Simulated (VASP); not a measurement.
## NiSb (Breithauptite) with AM05 + U: from relaxation to properties

Aim: relax NiSb (Breithauptite), then compute properties on the relaxed cell. The steps: magnetic order: ferromagnetic, magnetic order: antiferromagnetic within the cell, magnetic order: antiferromagnetic, q = (0, 0, 1/2), magnetic order: antiferromagnetic, q = (1/2, 1/2, 1/2), magnetic order: antiferromagnetic, q = (1/2, 1/2, 0), the orders side by side, full relaxation (AM05 + U), second relaxation, single point with fields (AM05 + U), bands along the symmetry lines (AM05 + U), total and projected DOS (AM05 + U) and zone-centre phonons (AM05 + U). The start is a cell from a database of measured crystal structures.

Method: AM05, DFT+U (Ni d 4 eV), spin-polarised from a ferromagnetic start; plane waves and PAW (Ni, Sb), in the first sound run; inputs show where later runs differ, in VASP 6.6.1.

The database entry behind the starting cell differs from later determinations by our own check (c about 0.3 % short), so it need not match the best structure at ambient conditions.

### 1. The starting structure

Symmetry: P6_3/mmc, No. 194, hexagonal system. The conventional cell has a = 3.928 Å, b = 3.928 Å, c = 5.120 Å, α = 90.00°, β = 90.00°, γ = 120.00°. Ni has 2 Ni at 2.56 Å and 6 Sb at 2.60 Å nearest. Sb has 6 Ni at 2.60 Å nearest. Farther neighbours are not listed.

Structure file:

```cif
data_structure
_symmetry_space_group_name_H-M 'P6_3/mmc'
_symmetry_Int_Tables_number 194
_cell_length_a 3.9280
_cell_length_b 3.9280
_cell_length_c 5.1200
_cell_angle_alpha 90.000
_cell_angle_beta 90.000
_cell_angle_gamma 120.000
_cell_volume 68.41
loop_
_atom_site_label
_atom_site_type_symbol
_atom_site_symmetry_multiplicity
_atom_site_Wyckoff_symbol
_atom_site_fract_x
_atom_site_fract_y
_atom_site_fract_z
_atom_site_occupancy
Ni1 Ni 2 a 0.00000 0.00000 0.00000 1
Sb1 Sb 2 c 0.33333 0.66667 0.25000 1
```

### 2. Magnetic order: ferromagnetic

The properties of a magnet depend on its order, so a few collinear patterns are compared first on the cell as listed, beginning with all moments parallel. AM05 is built from the electron gas and the surface model, and does well on lattice constants. A Hubbard U penalises fractional filling of the localised shell, which semilocal functionals favour.

Input file INCAR:

```
SYSTEM = NiSb
PREC = Accurate
ENCUT = 400
EDIFF = 1E-06
NELM = 100
ISMEAR = 0
SIGMA = 0.05
LREAL = .FALSE.
ALGO = Normal
GGA = AM
NBANDS = 25
ISPIN = 2
MAGMOM = 1 1 0 0
LDAU = .TRUE.
LDAUTYPE = 2
LDAUL = 2 -1
LDAUU = 4 0
LDAUJ = 0 0
LDAUPRINT = 1
LASPH = .TRUE.
LMAXMIX = 4
LORBIT = 11
LWAVE = .FALSE.
LCHARG = .FALSE.
KPAR = 8
ISIF = 2
```

Input file POSCAR:

```
NiSb
1.0
    3.9280000000      0.0000000000      0.0000000000
   -1.9640000000      3.4017477861      0.0000000000
    0.0000000000      0.0000000000      5.1200000000
Ni Sb
2 2
Direct
    0.0000000000      0.0000000000      0.0000000000
    0.0000000000      0.0000000000      0.5000000000
    0.3333333333      0.6666666667      0.2500000000
    0.6666666667      0.3333333333      0.7500000000
```

Input file KPOINTS:

```
Automatic mesh
0
Gamma
7 7 5
0 0 0
```

The projector-augmented-wave data sets are Ni and Sb (PBE family, release 64).

The run is started by

```bash
mpirun -np 8 vasp_std
```

The program printed:

```text
[banner, memory and clock lines left out]
running    8 mpi-ranks, on    1 nodes
 distrk:  each k-point on    1 cores,    8 groups
 distr:  one band on    1 cores,    1 groups

 POSCAR found type information on POSCAR NiSb
 POSCAR found :  2 types and       4 ions
|                                                                             |
|           W    W    AA    RRRRR   N    N  II  N    N   GGGG   !!!           |
|           W    W   A  A   R    R  NN   N  II  NN   N  G    G  !!!           |
|           W    W  A    A  R    R  N N  N  II  N N  N  G       !!!           |
|           W WW W  AAAAAA  RRRRR   N  N N  II  N  N N  G  GGG   !            |
|           WW  WW  A    A  R   R   N   NN  II  N   NN  G    G                |
|           W    W  A    A  R    R  N    N  II  N    N   GGGG   !!!           |
|                                                                             |
|     For optimal performance we recommend to set                             |
|       NCORE = 2 up to number-of-cores-per-socket                            |
|     NCORE specifies how many cores store one orbital (NPAR=cpu/NCORE).      |
|     This setting can greatly improve the performance of VASP for DFT.       |
|     The default, NCORE=1 might be grossly inefficient on modern             |
|     multi-core architectures or massively parallel machines. Do your        |
|     Unfortunately you need to use the default for GW and RPA                |
|     calculations (for HF NCORE is supported but not extensively tested      |
|     yet).                                                                   |
|                                                                             |

|                                                                             |
|               ----> ADVICE to this user running VASP <----                  |
|                                                                             |
|     You enforced a specific xc type in the INCAR file but a different       |
|     [... a line on the potential file left out ...]
|     I HOPE YOU KNOW WHAT YOU ARE DOING!                                     |
|                                                                             |

 LDA part: xc-table for (Slater+PW92), standard interpolation
 POSCAR, INCAR and KPOINTS ok, starting setup
 FFT: planning ... GRIDC
 FFT: planning ... GRID_SOFT
 FFT: planning ... GRID
 WAVECAR not read
 entering main loop
       N       E                     dE             d eps       ncg     rms          rms(c)
DAV:   1     0.157629218299E+03    0.15763E+03   -0.10247E+04  2400   0.101E+03
DAV:   2    -0.807228168953E+01   -0.16570E+03   -0.15668E+03  2499   0.239E+02
DAV:   3    -0.170548468743E+02   -0.89826E+01   -0.88191E+01  2964   0.709E+01
DAV:   4    -0.172224400355E+02   -0.16759E+00   -0.16735E+00  2696   0.931E+00
DAV:   5    -0.172273619825E+02   -0.49219E-02   -0.49217E-02  2992   0.161E+00    0.112E+01
DAV:   6    -0.180765050822E+02   -0.84914E+00   -0.78668E+00  2734   0.486E+01    0.973E+00
DAV:   7    -0.168808578923E+02    0.11956E+01   -0.36506E+00  2881   0.369E+01    0.380E+00
DAV:   8    -0.168670690098E+02    0.13789E-01   -0.44812E-01  3253   0.635E+00    0.203E+00
DAV:   9    -0.168679248554E+02   -0.85585E-03   -0.57653E-02  2935   0.344E+00    0.753E-01
DAV:  10    -0.168694140022E+02   -0.14891E-02   -0.85016E-03  3516   0.119E+00    0.323E-01
DAV:  11    -0.168707351929E+02   -0.13212E-02   -0.27332E-03  3609   0.578E-01    0.113E-01
DAV:  12    -0.168709515001E+02   -0.21631E-03   -0.47634E-04  3353   0.258E-01    0.439E-02
DAV:  13    -0.168709952951E+02   -0.43795E-04   -0.10289E-04  3059   0.891E-02    0.354E-02
DAV:  14    -0.168710035389E+02   -0.82438E-05   -0.17807E-05  2715   0.519E-02    0.160E-02
DAV:  15    -0.168710059199E+02   -0.23810E-05   -0.47902E-06  2958   0.225E-02    0.342E-03
DAV:  16    -0.168710061405E+02   -0.22058E-06   -0.79795E-07  1393   0.829E-03
   1 F= -.16871006E+02 E0= -.16870323E+02  d E =-.136563E-02  mag=     0.0000
```

It took 20 s on 8 MPI ranks of AMD EPYC 7R43, shared host; peak memory 1.6 GiB; 2.6 min of CPU time.

The logs omit lines about the potential files and the build; timing stands in the text.

Parts of OUTCAR (step 2):

```text
ion  position               nearest neighbor table
   1  0.000  0.000  0.000-   2 2.56   2 2.56   4 2.60   3 2.60   4 2.60   3 2.60   4 2.60   3 2.60

  LATTYP: Found a hexagonal cell.
 ALAT       =     3.9280000000
 C/A-ratio  =     1.3034623218

 Subroutine GETGRP returns: Found 24 space group operations
 (whereof 12 operations were pure point group operations)

The static configuration has the point symmetry D_3d.
 The point group associated with its full space group is D_6h.

 Found     24 irreducible k-points:

   k-points           NKPTS =     24   k-points in BZ     NKDIM =     24   number of bands    NBANDS=     25

   dimension x,y,z NGX =    28 NGY =   28 NGZ =   36
   dimension x,y,z NGXF=    56 NGYF=   56 NGZF=   72

   ENCUT  =  400.0 eV  29.40 Ry    5.42 a.u.   6.41  6.41  8.35*2*pi/ulx,y,z

   NELECT =      30.0000    total number of electrons

 k-points in reciprocal lattice and weights: Automatic mesh
   0.00000000  0.00000000  0.00000000       0.004
   0.14285714 -0.00000000  0.00000000       0.024
   0.28571429 -0.00000000  0.00000000       0.024
   0.42857143  0.00000000  0.00000000       0.024
   0.14285714  0.14285714  0.00000000       0.024
   0.28571429  0.14285714  0.00000000       0.049
   0.42857143  0.14285714  0.00000000       0.024
   0.28571429  0.28571429  0.00000000       0.024
   0.00000000  0.00000000  0.20000000       0.008
[...]
0.42857143  0.14285714  0.40000000       0.049
   0.28571429  0.28571429  0.40000000       0.049

atom =   1  type =  1  l = 2

 onsite density matrix

spin component  1

  0.8682  0.0000 -0.0000  0.0495  0.0000
  0.0000  0.8633  0.0000  0.0000  0.0495
 -0.0000  0.0000  0.8868 -0.0000  0.0000
  0.0495  0.0000 -0.0000  0.8633 -0.0000
  0.0000  0.0495  0.0000 -0.0000  0.8682

spin component  2

 occupancies and eigenvectors

  o =  0.8162  v =  0.6893  0.0000  0.0000 -0.7245 -0.0000  0.0000  0.0000  0.0000  0.0000  0.0000      0.0000  0.0000  0.0000  0.0000  0.0000  0.0000  0.0000  0.0000  0.0000  0.0000
  o =  0.8162  v =  0.0000 -0.7245 -0.0000 -0.0000  0.6893  0.0000  0.0000  0.0000  0.0000  0.0000      0.0000  0.0000  0.0000  0.0000  0.0000  0.0000  0.0000  0.0000  0.0000  0.0000
  o =  0.8162  v =  0.0000  0.0000  0.0000  0.0000  0.0000  0.6893 -0.0000 -0.0000 -0.7245  0.0000      0.0000  0.0000  0.0000  0.0000  0.0000  0.0000  0.0000  0.0000  0.0000  0.0000
  o =  0.8162  v =  0.0000  0.0000  0.0000  0.0000  0.0000 -0.0000 -0.7245 -0.0000  0.0000  0.6893      0.0000  0.0000  0.0000  0.0000  0.0000  0.0000  0.0000  0.0000  0.0000  0.0000
  o =  0.8868  v =  0.0000 -0.0000  1.0000  0.0000 -0.0000  0.0000  0.0000  0.0000  0.0000  0.0000      0.0000  0.0000  0.0000  0.0000  0.0000  0.0000  0.0000  0.0000  0.0000  0.0000
  o =  0.8868  v =  0.0000  0.0000  0.0000  0.0000  0.0000 -0.0000  0.0000 -1.0000 -0.0000  0.0000      0.0000  0.0000  0.0000  0.0000  0.0000  0.0000  0.0000  0.0000  0.0000  0.0000
  o =  0.9153  v =  0.0000  0.0000  0.0000  0.0000  0.0000  0.7245  0.0000  0.0000  0.6893  0.0000      0.0000  0.0000  0.0000  0.0000  0.0000  0.0000  0.0000  0.0000  0.0000  0.0000
  o =  0.9153  v =  0.0000  0.0000  0.0000  0.0000  0.0000  0.0000 -0.6893 -0.0000  0.0000 -0.7245      0.0000  0.0000  0.0000  0.0000  0.0000  0.0000  0.0000  0.0000  0.0000  0.0000
  o =  0.9153  v =  0.7245 -0.0000 -0.0000  0.6893 -0.0000  0.0000  0.0000  0.0000  0.0000  0.0000      0.0000  0.0000  0.0000  0.0000  0.0000  0.0000  0.0000  0.0000  0.0000  0.0000
  o =  0.9153  v =  0.0000  0.6893  0.0000  0.0000  0.7245  0.0000  0.0000  0.0000  0.0000  0.0000      0.0000  0.0000  0.0000  0.0000  0.0000  0.0000  0.0000  0.0000  0.0000  0.0000

atom =   2  type =  1  l = 2

 onsite density matrix

spin component  1

  0.8682 -0.0000 -0.0000 -0.0495  0.0000
 -0.0000  0.8633 -0.0000  0.0000 -0.0495
 -0.0000 -0.0000  0.8868  0.0000  0.0000
 -0.0495  0.0000  0.0000  0.8633  0.0000
  0.0000 -0.0495  0.0000  0.0000  0.8682

spin component  2

 occupancies and eigenvectors

  o =  0.8162  v = -0.6893 -0.0000  0.0000 -0.7245 -0.0000  0.0000  0.0000  0.0000  0.0000  0.0000      0.0000  0.0000  0.0000  0.0000  0.0000  0.0000  0.0000  0.0000  0.0000  0.0000
  o =  0.8162  v =  0.0000 -0.7245  0.0000  0.0000 -0.6893  0.0000  0.0000  0.0000  0.0000  0.0000      0.0000  0.0000  0.0000  0.0000  0.0000  0.0000  0.0000  0.0000  0.0000  0.0000
  o =  0.8162  v =  0.0000  0.0000  0.0000  0.0000  0.0000 -0.6893  0.0000 -0.0000 -0.7245  0.0000      0.0000  0.0000  0.0000  0.0000  0.0000  0.0000  0.0000  0.0000  0.0000  0.0000
  o =  0.8162  v =  0.0000  0.0000  0.0000  0.0000  0.0000 -0.0000 -0.7245  0.0000 -0.0000 -0.6893      0.0000  0.0000  0.0000  0.0000  0.0000  0.0000  0.0000  0.0000  0.0000  0.0000
  o =  0.8868  v = -0.0000 -0.0000 -1.0000  0.0000  0.0000  0.0000  0.0000  0.0000  0.0000  0.0000      0.0000  0.0000  0.0000  0.0000  0.0000  0.0000  0.0000  0.0000  0.0000  0.0000
  o =  0.8868  v =  0.0000  0.0000  0.0000  0.0000  0.0000  0.0000  0.0000  1.0000 -0.0000 -0.0000      0.0000  0.0000  0.0000  0.0000  0.0000  0.0000  0.0000  0.0000  0.0000  0.0000
  o =  0.9153  v =  0.0000  0.0000  0.0000  0.0000  0.0000  0.7245  0.0000 -0.0000 -0.6893 -0.0000      0.0000  0.0000  0.0000  0.0000  0.0000  0.0000  0.0000  0.0000  0.0000  0.0000
  o =  0.9153  v =  0.0000  0.0000  0.0000  0.0000  0.0000  0.0000 -0.6893  0.0000 -0.0000  0.7245      0.0000  0.0000  0.0000  0.0000  0.0000  0.0000  0.0000  0.0000  0.0000  0.0000
  o =  0.9153  v =  0.7245 -0.0000  0.0000 -0.6893  0.0000  0.0000  0.0000  0.0000  0.0000  0.0000      0.0000  0.0000  0.0000  0.0000  0.0000  0.0000  0.0000  0.0000  0.0000  0.0000
  o =  0.9153  v =  0.0000  0.6893 -0.0000 -0.0000 -0.7245  0.0000  0.0000  0.0000  0.0000  0.0000      0.0000  0.0000  0.0000  0.0000  0.0000  0.0000  0.0000  0.0000  0.0000  0.0000

 average (electrostatic) potential at core
       1 -80.2590       2 -80.2590       3 -82.9332       4 -82.9332

 E-fermi :   9.6651

 spin component 1
 k-point     1 :       0.0000    0.0000    0.0000
  band No.  band energies     occupation
    ...
      9       7.1654      1.00000
     10       7.1654      1.00000
     11       7.9743      1.00000
     12       7.9743      1.00000
     13       9.3181      1.00000
     14      10.5217      0.00000
     15      10.5217      0.00000
     16      12.1340      0.00000
     17      12.1340      0.00000
     18      12.9575      0.00000
    ...

 k-point     2 :       0.1429   -0.0000    0.0000
  band No.  band energies     occupation
    ...
     11       7.9453      1.00000
     12       7.9743      1.00000
     13       8.8994      1.00000
     14       9.2372      1.00000
     15       9.6372      0.78486
     16      11.3372      0.00000
     17      12.8771      0.00000
     18      13.3500      0.00000
     19      14.4488      0.00000
     20      15.4694      0.00000
    ...

 k-point     3 :       0.2857   -0.0000    0.0000
  band No.  band energies     occupation
    ...
     11       7.5319      1.00000
     12       7.8956      1.00000
     13       7.9741      1.00000
     14       8.4253      1.00000
     15       8.9043      1.00000
     16      10.2870      0.00000
     17      11.9130      0.00000
     18      13.4991      0.00000
     19      13.6821      0.00000
     20      15.9444      0.00000
    ...

 k-point     4 :       0.4286    0.0000    0.0000
  band No.  band energies     occupation
    ...
     12       7.4326      1.00000
     13       7.8515      1.00000
     14       7.9741      1.00000
     15       8.0697      1.00000
     16       9.3697      1.00000
     17      10.8768      0.00000
     18      13.1586      0.00000
     19      13.6768      0.00000
     20      15.3690      0.00000
     21      15.4245      0.00000
    ...

 k-point     5 :       0.1429    0.1429    0.0000
  band No.  band energies     occupation
    ...
     11       7.7027      1.00000
     12       7.9099      1.00000
     13       7.9719      1.00000
     14       8.5154      1.00000
     15       9.0644      1.00000
     16      11.7350      0.00000
     17      11.9987      0.00000
     18      12.4052      0.00000
     19      14.8825      0.00000
     20      15.0339      0.00000
    ...

 k-point     6 :       0.2857    0.1429    0.0000
  band No.  band energies     occupation
    ...
     11       7.4441      1.00000
     12       7.7782      1.00000
     13       7.8777      1.00000
     14       7.9650      1.00000
     15       8.6149      1.00000
     16      10.3866      0.00000
     17      11.0250      0.00000
     18      12.1022      0.00000
     19      13.8660      0.00000
     20      14.2886      0.00000
    ...

  Total       -2.8522484     -2.8522484     -2.7023667      0.0000000      0.0000000     -0.0000000
  in kB      -66.7966034    -66.7966034    -63.2865350      0.0000000      0.0000000     -0.0000000
  external PRESSURE =     -65.6265806 kB  Pullay stress =       0.0000000 kB

  energy-cutoff  :      400.00
  volume of cell :       68.41
      direct lattice vectors                 reciprocal lattice vectors
     3.928000000  0.000000000  0.000000000     0.254582485  0.146983266  0.000000000
    -1.964000000  3.401747786  0.000000000     0.000000000  0.293966532  0.000000000
     0.000000000  0.000000000  5.120000000     0.000000000  0.000000000  0.195312500

 POSITION                                       TOTAL-FORCE (eV/Angst)
 -----------------------------------------------------------------------------------
      0.00000      0.00000      0.00000        -0.000000      0.000000      0.000000
      0.00000      0.00000      2.56000        -0.000000      0.000000      0.000000
     -0.00000      2.26783      1.28000        -0.000000      0.000000      0.000000
      1.96400      1.13392      3.84000         0.000000      0.000000     -0.000000
 -----------------------------------------------------------------------------------
    total drift:                               -0.000000      0.000000      0.000000

  FREE ENERGIE OF THE ION-ELECTRON SYSTEM (eV)
  ---------------------------------------------------
  free  energy   TOTEN  =       -16.8710061405 eV

  energy  without entropy=      -16.8696405081  energy(sigma->0) =      -16.87032332

 total charge
# of ion       s       p       d       tot
------------------------------------------
    1        0.429   0.458   8.666   9.553
    2        0.429   0.458   8.666   9.553
    3        1.133   1.198   0.070   2.401
    4        1.133   1.198   0.070   2.401
--------------------------------------------------
tot          3.125   3.311  17.472  23.909

 magnetization (x)
# of ion       s       p       d       tot
------------------------------------------
    1        0.000   0.000  -0.000  -0.000
    2        0.000   0.000  -0.000  -0.000
    3       -0.000   0.000   0.000   0.000
    4       -0.000   0.000   0.000   0.000
--------------------------------------------------
tot         -0.000   0.000  -0.000  -0.000

[... 6 further parts left out ...]
```

The k-mesh is coarse for a metal. A U on the itinerant d states of such a compound is hard to justify; it moves the bands at the Fermi level. The PAW data sets were made with PBE, which is usual practice but a small mismatch for other functionals. At this level the cell is under a tension of 6.6 GPa, so at these settings it is away from equilibrium.

This step gave:

```yaml
electronic_steps: 16
electrons: 30
bands: 25
irreducible_k_points: 24
symmetry_operations: 24
free_energy_toten: -16.87 eV
energy_at_zero_smearing: -16.87 eV
fermi_energy: 9.665 eV
pressure: -6.563 GPa
metallic: yes
```

The spin moment in the PAW sphere vanishes on all atoms.

The moments fall under 0.1 μB, and the mesh shows no gap.

[end of part 1 of 11]

[Lines on the potential files, build, host, timing and source positions are cut from VASP's logs without a mark.]

[Logs are printed without paths, hosts, clocks, repeated set-up lines and the standing remarks that a program may print on its own settings, such as how far it seeks lower states.]

[Hosts, paths, dates, database ids (printed as entryN), source tags and the programs' standing remarks are cut or masked in the printed files.]

[A measured line is paired with the nearest computed mode of its activity, which favours agreement.]

[In band tables of VASP the shares of atoms and orbitals are scaled to a sum of 1 inside the atoms' spheres.]
